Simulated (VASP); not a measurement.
A convergence study with VASP on Ca (fcc): a few settings are varied, all else stays as given below, so the limit is that of these other settings. The cell's lengths are 1 % over those of the tabulated start, so it is off equilibrium.

```
Ca
1.0
    0.00000     2.81790     2.81790
    2.81790     0.00000     2.81790
    2.81790     2.81790     0.00000
Ca
1
Cartesian
  0.00000   0.00000   0.00000
```

Computed with PBE GGA, VASP's PBE PAW potentials (set 64) (plane waves; VASP). The last row used: ADDGRID = .TRUE., 500 eV cut-off, 13×13×13 Γ-centred mesh, first-order Methfessel-Paxton smearing of 0.10 eV, potentials Ca_sv.

| setting | E (eV/atom) | pressure (GPa) | plane waves |
|---|---|---|---|
| ADDGRID = unset, ENCUT = 200, PREC = Low | -2.0253 | -4.12 | 299 |
| ADDGRID = unset, ENCUT = 200, PREC = Normal | -2.0251 | ? | 299 |
| ADDGRID = .TRUE., ENCUT = 200, PREC = Normal | -2.0251 | -4.10 | 299 |
| ADDGRID = .TRUE., ENCUT = 200, PREC = Accurate | -2.0247 | -4.11 | 299 |
| ADDGRID = unset, ENCUT = 300, PREC = Low | -1.9283 | -1.11 | 537 |
| ADDGRID = unset, ENCUT = 300, PREC = Normal | -1.9285 | -1.08 | 537 |
| ADDGRID = .TRUE., ENCUT = 300, PREC = Normal | -1.9284 | -1.08 | 537 |
| ADDGRID = .TRUE., ENCUT = 300, PREC = Accurate | -1.9284 | -1.08 | 537 |
| ADDGRID = unset, ENCUT = 400, PREC = Low | -1.9220 | -0.96 | 869 |
| ADDGRID = unset, ENCUT = 400, PREC = Normal | -1.9222 | -0.93 | 869 |
| ADDGRID = .TRUE., ENCUT = 400, PREC = Normal | -1.9222 | -0.93 | 869 |
| ADDGRID = .TRUE., ENCUT = 400, PREC = Accurate | -1.9222 | -0.93 | 869 |
| ADDGRID = unset, ENCUT = 500, PREC = Low | -1.9220 | -0.91 | 1154 |
| ADDGRID = unset, ENCUT = 500, PREC = Normal | -1.9214 | ? | 1154 |
| ADDGRID = .TRUE., ENCUT = 500, PREC = Normal | -1.9214 | -0.93 | 1154 |
| ADDGRID = .TRUE., ENCUT = 500, PREC = Accurate | -1.9214 | -0.93 | 1154 |

Task: What belongs in the gaps?

Result: 
- ADDGRID = unset, ENCUT = 200, PREC = Normal, pressure (GPa): -4.09
- ADDGRID = unset, ENCUT = 500, PREC = Normal, pressure (GPa): -0.92

Left out are rungs that failed or repeat a setting and relaxations that didn't move; long series are thinned to 24 rows.

The compound is Ca in the fcc structure. The cell was not relaxed at this level.
